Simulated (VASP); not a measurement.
```yaml
crystal:
  lattice:
    - [2.27460, -3.93972, 0.00000]
    - [2.27460, 3.93972, 0.00000]
    - [0.00000, 0.00000, 6.04860]
  atoms:
    - { symbol: Te, position: [0.00000, 0.26300, 0.66667] }
    - { symbol: Te, position: [0.73700, 0.73700, 0.00000] }
    - { symbol: Te, position: [0.26300, 0.00000, 0.33333] }
```

The base run (VASP): PBE GGA, plane waves, VASP's PBE PAW potentials (set 64). Numerical set-up: 400 eV cut-off, 5×5×4 Γ-centred mesh, Gaussian smearing of 0.050 eV, potentials Te.

One setting is varied; ΔE counts from the base run. The base run took about 9 core-seconds. Costs are core time on shared hosts, one run each; read them as rough ratios.

Pressures at a finite cut-off, here 400 eV, hold a Pulay part, which wasn't tested here.

| setting | cost over the base run | electronic steps | ΔE (meV/atom) | pressure (GPa) |
|---|---|---|---|---|
| KPOINTS 2×2×2 Monkhorst-Pack mesh | about 1/2 | 12 | 4.4 | -0.77 |
| KPOINTS 5×5×4 Monkhorst-Pack mesh | within a factor of 2 | 12 | -3.1 | -0.81 |
| KPOINTS 4×4×3 Monkhorst-Pack mesh | within a factor of 2 | 12 | -2.4 | -0.80 |
| base run | reference | 12 | 0.0 | -0.76 |
| KPOINTS 7×7×6 Monkhorst-Pack mesh | within a factor of 2 | 12 | -1.3 | -0.79 |

Left out are runs that failed, have no time on record or changed the cell.

The compound is Te in the trig structure. The cell was not relaxed at this level.
